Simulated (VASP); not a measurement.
# YMoO3 (Pm-3m) in VASP: single point with r2SCAN

Aim: the single point of YMoO3 with r2SCAN.

Everything below comes from runs of VASP 6.6.1. Logs are shortened: lines on timing, memory, paths and dates and some standing lists are left out, and cuts for length are marked.

## 1. The cell of the first run

The structure is cubic, space group Pm-3m (No. 221). The conventional cell has a = 4.163 Å, b = 4.163 Å, c = 4.163 Å, α = 90.00°, β = 90.00°, γ = 90.00°. Within 2.8 Å of Mo (site symmetry m-3m) lie 6 O at 2.08 Å. Within 2.8 Å of O (site symmetry 4/mmm) lie 2 Mo at 2.08 Å. Y (site symmetry m-3m) has 12 O at 2.94 Å and 8 Mo at 3.61 Å within 3.9 Å.

## 2. Single point, r2SCAN, collinear spin

POSCAR

```
YMoO3
1.0
    4.1631827000      0.0000000000      0.0000000000
    0.0000000000      4.1631827000      0.0000000000
    0.0000000000      0.0000000000      4.1631827000
Mo O Y
1 3 1
Direct
    0.0000000000      0.0000000000      0.0000000000
    0.5000000000      0.0000000000      0.0000000000
    0.0000000000      0.5000000000      0.0000000000
    0.0000000000      0.0000000000      0.5000000000
    0.5000000000      0.5000000000      0.5000000000
```

INCAR.step1

```
  PREC = Accurate
  ENCUT = 520
  ISMEAR = 0
  SIGMA = 0.0496
  LREAL = F
  LASPH = T
  NELM = 150
  ISPIN = 2
  MAGMOM = 3 0 0 0 0
  LMAXMIX = 4
  NBANDS = 34
  GGA = PE
  ALGO = Normal
  EDIFF = 1E-4
  LWAVE = T
  LCHARG = F
```

INCAR.step2

```
  PREC = Accurate
  ENCUT = 520
  EDIFF = 1E-6
  ISMEAR = 0
  SIGMA = 0.0496
  LREAL = F
  LASPH = T
  NELM = 150
  ALGO = Normal
  ISIF = 2
  LWAVE = F
  LCHARG = F
  ISPIN = 2
  MAGMOM = 3 0 0 0 0
  LORBIT = 11
  LMAXMIX = 4
  METAGGA = R2SCAN
  LMIXTAU = T
  NBANDS = 34
  ISTART = 1
```

KPOINTS

```
regular mesh
0
Gamma
  6 6 6
```

Potentials or basis: VASP PAW PBE potentials, release 64 (Mo_sv, O, Y_sv).

Started as:

```sh
$ cat potpaw_PBE.64/Mo_sv/POTCAR potpaw_PBE.64/O/POTCAR potpaw_PBE.64/Y_sv/POTCAR > POTCAR
$ cp INCAR.step1 INCAR
$ mpirun -np 1 vasp_std > vasp.out
$ cp INCAR.step2 INCAR
$ mpirun -np 1 vasp_std > vasp.out
```

OUTCAR:

```text
PREC = Accurate
   ENCUT = 520
   EDIFF = 1E-6
   ISMEAR = 0
   LREAL = F
   LASPH = T
   NELM = 150
   ISIF = 2
   ISPIN = 2
   LORBIT = 11
   METAGGA = R2SCAN
   ISTART = 1

 ion  position               nearest neighbor table
   1  0.000  0.000  0.000-   2 2.08   3 2.08   4 2.08   4 2.08   3 2.08   2 2.08   5 3.61   5 3.61
                             5 3.61   5 3.61   5 3.61   5 3.61   5 3.61   5 3.61
   2  0.500  0.000  0.000-   1 2.08   1 2.08   5 2.94   5 2.94   5 2.94   5 2.94
   3  0.000  0.500  0.000-   1 2.08   1 2.08   5 2.94   5 2.94   5 2.94   5 2.94
   4  0.000  0.000  0.500-   1 2.08   1 2.08   5 2.94   5 2.94   5 2.94   5 2.94
   5  0.500  0.500  0.500-   2 2.94   3 2.94   4 2.94   2 2.94   3 2.94   2 2.94   4 2.94   2 2.94
                             3 2.94   4 2.94   3 2.94   4 2.94   1 3.61   1 3.61   1 3.61   1 3.61

  LATTYP: Found a simple cubic cell.
 ALAT       =     4.1631827000

  Lattice vectors:

 A1 = (   4.1631827000,   0.0000000000,   0.0000000000)
 A2 = (   0.0000000000,   4.1631827000,   0.0000000000)
 A3 = (   0.0000000000,   0.0000000000,   4.1631827000)

Analysis of symmetry for initial positions (statically):
=====================================================================
 Subroutine PRICEL returns:
 Original cell was already a primitive cell.

 Routine SETGRP: Setting up the symmetry group for a
 simple cubic supercell.

 Subroutine GETGRP returns: Found 48 space group operations
 (whereof 48 operations were pure point group operations)
 out of a pool of 48 trial point group operations.

The static configuration has the point symmetry O_h .

Analysis of symmetry for dynamics (positions and initial velocities):
=====================================================================
 Subroutine PRICEL returns:
 Original cell was already a primitive cell.

 Routine SETGRP: Setting up the symmetry group for a
 simple cubic supercell.

 Subroutine GETGRP returns: Found 48 space group operations
 (whereof 48 operations were pure point group operations)
 out of a pool of 48 trial point group operations.

The dynamic configuration has the point symmetry O_h .

Analysis of structural, dynamic, and magnetic symmetry:
=====================================================================
 Subroutine PRICEL returns:
 Original cell was already a primitive cell.

 Routine SETGRP: Setting up the symmetry group for a
 simple cubic supercell.

 Subroutine GETGRP returns: Found 48 space group operations
 (whereof 48 operations were pure point group operations)
[... 139 lines left out ...]
 NGX is ok and might be reduce to    32
   NGX = 15   NGY = 15   NGZ = 15

 number of electron      43.0000005 magnetization       2.8949693

 Free energy of the ion-electron system (eV)
  ---------------------------------------------------
  ext. energy  EPLUGINS =         0.00000000
  ---------------------------------------------------
  free energy    TOTEN  =       -75.20315934 eV

  energy without entropy =      -75.20127021  energy(sigma->0) =      -75.20221477

 E-fermi :   6.8322     XC(G=0): -11.3408

 val. band max:        6.8312330985   @ k =   0.5000   0.3333   0.3333
 cond. band min:       6.8593469194   @ k =   0.1667   0.1667   0.0000
 fundamental gap:      0.0281138210
 Fermi energy:         6.8322223603

 spin component 1

 k-point     1 :       0.0000    0.0000    0.0000
  band No.  band energies     occupation
      1     -57.9072      1.00000
      2     -40.5945      1.00000
      3     -31.4276      1.00000
      4     -31.4276      1.00000
      5     -31.4275      1.00000
      6     -19.7621      1.00000
[... 709 lines left out ...]
     32      14.6865      0.00000
     33      14.6865      0.00000
 Fermi energy:         6.8322223603

 spin component 2

 k-point     1 :       0.0000    0.0000    0.0000
  band No.  band energies     occupation
      1     -56.0711      1.00000
      2     -40.4537      1.00000
      3     -29.3597      1.00000
      4     -29.3597      1.00000
      5     -29.3597      1.00000
      6     -19.5812      1.00000
[... 709 lines left out ...]
     32      15.0857      0.00000
     33      15.0857      0.00000
 [bands above 33 left out]

------------------------ aborting loop because EDIFF is reached ----------------------------------------

  FORCE on cell =-STRESS in cart. coord.  units (eV):
  Direction    XX          YY          ZZ          XY          YZ          ZX
  --------------------------------------------------------------------------------------
  -------------------------------------------------------------------------------------
  Total       -7.8936458     -7.8936458     -7.8936458     -0.0000000     -0.0000000      0.0000000
  in kB     -175.2717025   -175.2717025   -175.2717025     -0.0000000     -0.0000000      0.0000000
  external PRESSURE =    -175.2717025 kB  Pullay stress =       0.0000000 kB

 VOLUME and BASIS-vectors are now :
 -----------------------------------------------------------------------------
  energy-cutoff  :      520.00
  volume of cell :       72.16
      direct lattice vectors                 reciprocal lattice vectors
     4.163182700  0.000000000  0.000000000     0.240200844  0.000000000  0.000000000
     0.000000000  4.163182700  0.000000000     0.000000000  0.240200844  0.000000000
     0.000000000  0.000000000  4.163182700     0.000000000  0.000000000  0.240200844

 POSITION                                       TOTAL-FORCE (eV/Angst)
 -----------------------------------------------------------------------------------
      0.00000      0.00000      0.00000         0.000000      0.000000      0.000000
      2.08159      0.00000      0.00000         0.000000      0.000000      0.000000
      0.00000      2.08159      0.00000         0.000000      0.000000      0.000000
      0.00000      0.00000      2.08159         0.000000      0.000000      0.000000
      2.08159      2.08159      2.08159         0.000000      0.000000      0.000000
 -----------------------------------------------------------------------------------
    total drift:                                0.000000      0.000000     -0.000000

  FREE ENERGIE OF THE ION-ELECTRON SYSTEM (eV)
  ---------------------------------------------------
  free  energy   TOTEN  =       -75.2031593391 eV

  energy  without entropy=      -75.2012702091  energy(sigma->0) =      -75.20221477

 total charge

# of ion       s       p       d       f       tot
--------------------------------------------------
    1        2.241   6.194   3.718   0.000  12.153
    2        1.560   3.447   0.000   0.000   5.006
    3        1.560   3.447   0.000   0.000   5.006
    4        1.560   3.447   0.000   0.000   5.006
    5        2.081   6.077   0.593   0.031   8.781
--------------------------------------------------
tot          9.001  22.611   4.311   0.031  35.953

 magnetization (x)

# of ion       s       p       d       f       tot
--------------------------------------------------
    1        0.018   0.017   2.152   0.000   2.187
    2        0.004   0.059   0.000   0.000   0.062
    3        0.004   0.059   0.000   0.000   0.062
    4        0.004   0.059   0.000   0.000   0.062
    5        0.007   0.010   0.192   0.004   0.212
--------------------------------------------------
tot          0.036   0.203   2.344   0.004   2.586
```

OUTCAR.step1:

```text
PREC = Accurate
   ENCUT = 520
   ISMEAR = 0
   LREAL = F
[... 1689 lines left out ...]
      2.08159      0.00000      0.00000         0.000000      0.000000      0.000000
      0.00000      2.08159      0.00000         0.000000      0.000000      0.000000
      0.00000      0.00000      2.08159         0.000000      0.000000      0.000000
      2.08159      2.08159      2.08159         0.000000      0.000000      0.000000
 -----------------------------------------------------------------------------------
    total drift:                                0.000000      0.000000     -0.000000

  FREE ENERGIE OF THE ION-ELECTRON SYSTEM (eV)
  ---------------------------------------------------
  free  energy   TOTEN  =       -41.9804317497 eV

  energy  without entropy=      -41.9751510895  energy(sigma->0) =      -41.97779142
```

OSZICAR.step1:

```text
N       E                     dE             d eps       ncg     rms          rms(c)
DAV:   1     0.304150677223E+03    0.30415E+03   -0.23041E+04  2720   0.126E+03
DAV:   2    -0.329316486086E+02   -0.33708E+03   -0.32349E+03  3264   0.346E+02
DAV:   3    -0.496383375631E+02   -0.16707E+02   -0.16401E+02  3844   0.713E+01
DAV:   4    -0.499843417303E+02   -0.34600E+00   -0.34385E+00  3394   0.806E+00
DAV:   5    -0.499893656894E+02   -0.50240E-02   -0.50221E-02  3154   0.900E-01    0.343E+01
DAV:   6    -0.424707535141E+02    0.75186E+01   -0.26942E+01  2940   0.335E+01    0.183E+01
DAV:   7    -0.421327709562E+02    0.33798E+00   -0.29767E+00  3060   0.109E+01    0.146E+01
DAV:   8    -0.420195853913E+02    0.11319E+00   -0.38311E-01  3048   0.358E+00    0.750E+00
DAV:   9    -0.419845517991E+02    0.35034E-01   -0.19463E-01  3192   0.249E+00    0.168E+00
DAV:  10    -0.419889731509E+02   -0.44214E-02   -0.44687E-02  2840   0.107E+00    0.127E+00
DAV:  11    -0.419804463518E+02    0.85268E-02   -0.79150E-03  2916   0.425E-01    0.455E-01
DAV:  12    -0.419803932413E+02    0.53110E-04   -0.21975E-03  3276   0.250E-01    0.128E-01
DAV:  13    -0.419804317497E+02   -0.38508E-04   -0.36513E-04  2816   0.922E-02
   1 F= -.41980432E+02 E0= -.41977791E+02  d E =-.528066E-02  mag=     1.4172
```

Run time: 6.3 min. Hardware: 1 thread of AMD EPYC 7R13 (Zen 3), shared host; peak memory 0.25 GiB.

Results:

```yaml
Free_energy: -75.2032 eV
Pressure: -17.5 GPa
Net_moment: 2.89 μB per cell
Site_moments: Mo +2.19; O +0.06; Y +0.21 μB
Valence_electrons_inside_the_program's_atomic_spheres: Mo 12.15; O 5.01; Y 8.78
```

Levels at points of the mesh, in eV from the Fermi level:
Spin up:
```
           k point  band 19  band 20  band 21  band 22  band 23  band 24  band 25  band 26  band 27  band 28
(0.00, 0.00, 0.00)    -4.13    -4.13    -2.71    -2.71    -2.71    -0.57    -0.57    -0.04     1.41     1.41
(0.50, 0.00, 0.00)    -4.37    -4.37    -2.49    -0.41    -0.41     0.69     0.87     1.08     1.42     2.16
(0.50, 0.50, 0.00)    -5.02    -3.87    -0.41    -0.41    -0.17     0.88     1.57     2.00     2.18     2.18
(0.50, 0.50, 0.50)    -3.75    -3.75     0.40     0.40     0.40     0.55     0.55     0.55     1.67     1.67
```
Spin down:
| k point | band 17 | band 18 | band 19 | band 20 | band 21 | band 22 | band 23 | band 24 |
| --- | --- | --- | --- | --- | --- | --- | --- | --- |
| (0.00, 0.00, 0.00) | -4.49 | -4.04 | -4.04 | -4.04 | -0.33 | -0.33 | -0.33 | -0.12 |
| (0.50, 0.00, 0.00) | -5.53 | -5.28 | -4.28 | -4.28 | 0.39 | 1.15 | 1.26 | 1.34 |
| (0.50, 0.50, 0.00) | -5.13 | -5.13 | -4.98 | -3.61 | 1.11 | 1.29 | 2.06 | 2.06 |
| (0.50, 0.50, 0.50) | -7.12 | -3.49 | -3.49 | -3.49 | 0.75 | 0.75 | 0.75 | 2.14 |

Caveat: the cell stands under tension; the PAW data sets were made with another functional, which shifts forces and pressure a little.
